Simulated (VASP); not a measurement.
Consider the following.

```xyz
16
Lattice="6.6560 0.0000 0.0000 0.0000 4.7065 0.0000 0.0000 0.0000 34.2810" Properties=species:S:1:pos:R:3 pbc="T T T"
Hg     6.3106     0.0000    24.7945
Hg     3.4218     2.3532    23.2269
Hg     0.0243     0.0000    20.5880
Hg     3.3784     2.3532    18.3847
Hg     0.0504     0.0000    15.8964
Hg     3.3523     2.3532    13.6930
Hg     0.0938     0.0000    11.0542
Hg     2.9826     2.3532     9.4866
Te     1.7665     0.0000    22.9437
Te     4.9853     2.3532    25.5991
Te     1.7127     0.0000    18.2801
Te     5.0245     2.3532    20.7393
Te     1.6965     0.0000    13.5418
Te     5.0407     2.3532    16.0010
Te     1.6573     0.0000     8.6820
Te     5.0945     2.3532    11.3374
```

The numbers are results of PBE GGA, VASP's PBE PAW potentials (set 64) (plane waves; VASP 6.6.1), not measurements. Settings: PREC = Normal, 400 eV cut-off, 3×4×1 Γ-centred mesh, Gaussian smearing of 0.050 eV, potentials Hg Te.

Unless said otherwise, spin-orbit coupling is left out, though it shifts the bands of the heavy elements here.

Question: What does the run give for the energy per atom (σ→0), band gap (on the k-mesh) with the smallest direct gap where there is one?

Answer: 
band gap (on the k-mesh): 0.08 eV
smallest direct gap (on the k-mesh): 0.08 eV
energy per atom (σ→0): -1.789 eV/atom

The cell is a thin slab with vacuum, built from HgTe (zinc blende): (110) face.
